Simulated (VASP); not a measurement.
All values below come from revTPSS meta-GGA, VASP's PBE PAW potentials (set 64) (plane waves; VASP).

VASP ran on this input.

### POSCAR
```
Na
2.0541520
 -1.0000001289   1.0000001289   1.0000001289
  1.0000001289  -1.0000001289   1.0000001289
  1.0000001289   1.0000001289  -1.0000001289
Na
1
Cartesian
  0.0000000000   0.0000000000   0.0000000000
```

File KPOINTS:
```
Automatic mesh
0
Gamma
12 12 12
0 0 0
```

INCAR:
```
SYSTEM=Na
PREC=Accurate; ENCUT=520; LREAL=.False.
LASPH=.True.
EDIFF=1E-7; NELM=100; ALGO=Normal
LMIXTAU=.True.
ISMEAR=1; SIGMA=0.1
METAGGA=RTPSS
ISIF=2
LWAVE=.False.; LCHARG=.False.
```

POTCAR, in this order: Na_pv (PBE.64 set). Program: vasp_std.

The run wrote:

**OSZICAR**
```
       N       E                     dE             d eps       ncg     rms          rms(c)
DAV:   1     0.866322154236E+02    0.86632E+02   -0.17344E+04  1071   0.821E+03
DAV:   2     0.148203584647E+02   -0.71812E+02   -0.71599E+02  1967   0.930E+02
DAV:   3     0.803589301902E+01   -0.67845E+01   -0.67843E+01  2016   0.343E+02
DAV:   4     0.736539375277E+01   -0.67050E+00   -0.67044E+00  2016   0.126E+02
DAV:   5     0.727172853255E+01   -0.93665E-01   -0.93655E-01  2016   0.455E+01    0.885E-01
DAV:   6    -0.277035507806E+01   -0.10042E+02   -0.19770E+01  1057   0.470E+01    0.897E-01
DAV:   7    -0.284201360713E+01   -0.71659E-01   -0.26743E-01  1295   0.105E+01    0.483E-01
DAV:   8    -0.284066677891E+01    0.13468E-02   -0.22592E-03  1267   0.683E-01    0.472E-01
DAV:   9    -0.283780984590E+01    0.28569E-02   -0.17058E-02  1113   0.234E+00    0.328E-01
DAV:  10    -0.295127246289E+01   -0.11346E+00   -0.19670E-01  1008   0.892E+00    0.246E-01
DAV:  11    -0.256042716337E+01    0.39085E+00   -0.27302E+00  1008   0.400E+01    0.138E-01
DAV:  12    -0.284678160870E+01   -0.28635E+00   -0.84081E-01  1008   0.103E+01    0.301E-02
DAV:  13    -0.283122136737E+01    0.15560E-01   -0.34520E-03  1092   0.704E-01    0.230E-02
DAV:  14    -0.283105928242E+01    0.16208E-03   -0.81237E-05  1162   0.114E-01    0.199E-02
DAV:  15    -0.283335251308E+01   -0.22932E-02   -0.30679E-04  1008   0.188E-01    0.151E-02
DAV:  16    -0.283372974727E+01   -0.37723E-03   -0.12406E-04  1022   0.140E-01    0.109E-02
DAV:  17    -0.283372720203E+01    0.25452E-05   -0.56948E-05  1008   0.105E-01    0.539E-03
DAV:  18    -0.283378593016E+01   -0.58728E-04   -0.21097E-05  1022   0.656E-02    0.318E-03
DAV:  19    -0.283378570462E+01    0.22554E-06   -0.24391E-06  1064   0.202E-02    0.160E-03
DAV:  20    -0.283378689774E+01   -0.11931E-05   -0.54097E-07  1008   0.123E-02    0.678E-04
DAV:  21    -0.283378670248E+01    0.19527E-06   -0.42197E-08  1253   0.375E-03    0.447E-04
DAV:  22    -0.283378691728E+01   -0.21480E-06   -0.31545E-08  1015   0.207E-03    0.226E-04
DAV:  23    -0.283378702324E+01   -0.10597E-06   -0.21284E-08  1022   0.239E-03    0.758E-05
DAV:  24    -0.283378704582E+01   -0.22578E-07   -0.62116E-10   532   0.329E-04
   1 F= -.28337870E+01 E0= -.28335297E+01  d E =-.772179E-03
```

**OUTCAR**
```
------------------------ aborting loop because EDIFF is reached ----------------------------------------
  FORCE on cell =-STRESS in cart. coord.  units (eV):
  Direction    XX          YY          ZZ          XY          YZ          ZX
  --------------------------------------------------------------------------------------
  Total        0.1316391      0.1316391      0.1316391      0.0000000      0.0000000     -0.0000000
  in kB        6.0832750      6.0832750      6.0832750      0.0000000      0.0000000     -0.0000000
  external PRESSURE =       6.0832750 kB  Pullay stress =       0.0000000 kB
  volume of cell :       34.67
      direct lattice vectors                 reciprocal lattice vectors
    -2.054152265  2.054152265  2.054152265     0.000000000  0.243409414  0.243409414
     2.054152265 -2.054152265  2.054152265     0.243409414  0.000000000  0.243409414
     2.054152265  2.054152265 -2.054152265     0.243409414  0.243409414  0.000000000
 POSITION                                       TOTAL-FORCE (eV/Angst)
 -----------------------------------------------------------------------------------
      0.00000      0.00000      0.00000         0.000000      0.000000      0.000000
 -----------------------------------------------------------------------------------
    total drift:                                0.000000      0.000000      0.000000
  FREE ENERGIE OF THE ION-ELECTRON SYSTEM (eV)
  ---------------------------------------------------
  free  energy   TOTEN  =        -2.8337870458 eV

  energy  without entropy=       -2.8330148664  energy(sigma->0) =       -2.83352965
```
(Selected blocks of OUTCAR.)

File OUTCAR:
```
 val. band max:        0.4847358584   @ k =  -0.3333   0.4167   0.1667

 cond. band min:       0.5987998853   @ k =   0.3333   0.1667   0.0000


 Fermi energy:         0.5149337449

 k-point     1 :       0.0000    0.0000    0.0000
  band No.  band energies     occupation
      1     -24.5475      2.00000
      2     -24.5475      2.00000
      3     -24.5474      2.00000
      4      -2.8465      2.00000
      5      12.6950      0.00000
      6      12.6950      0.00000
      7      12.6950      0.00000

 k-point     2 :       0.0833    0.0000    0.0000
  band No.  band energies     occupation
      1     -24.5504      2.00000
      2     -24.5484      2.00000
      3     -24.5474      2.00000
      4      -2.7187      2.00000
      5      11.1398      0.00000
      6      11.9098      0.00000
      7      12.3243      0.00000

 k-point     3 :       0.1667    0.0000    0.0000
  band No.  band energies     occupation
      1     -24.5583      2.00000
      2     -24.5510      2.00000
      3     -24.5474      2.00000
      4      -2.3375      2.00000
      5       8.8968      0.00000
      6      10.8860      0.00000
      7      11.6703      0.00000

 k-point     4 :       0.2500    0.0000    0.0000
  band No.  band energies     occupation
      1     -24.5692      2.00000
      2     -24.5547      2.00000
      3     -24.5474      2.00000
      4      -1.7089      2.00000
      5       6.7919      0.00000
      6      10.0530      0.00000
      7      11.0844      0.00000

 k-point     5 :       0.3333    0.0000    0.0000
  band No.  band energies     occupation
      1     -24.5799      2.00000
      2     -24.5583      2.00000
      3     -24.5474      2.00000
      4      -0.8430      2.00000
      5       4.8711      0.00000
      6       9.4506      0.00000
      7      10.6108      0.00000

 k-point     6 :       0.4167    0.0000    0.0000
  band No.  band energies     occupation
      1     -24.5878      2.00000
...
```

The compound is Na in the bcc structure. This cell is one point of a volume scan, at 0.94 of the reference volume.
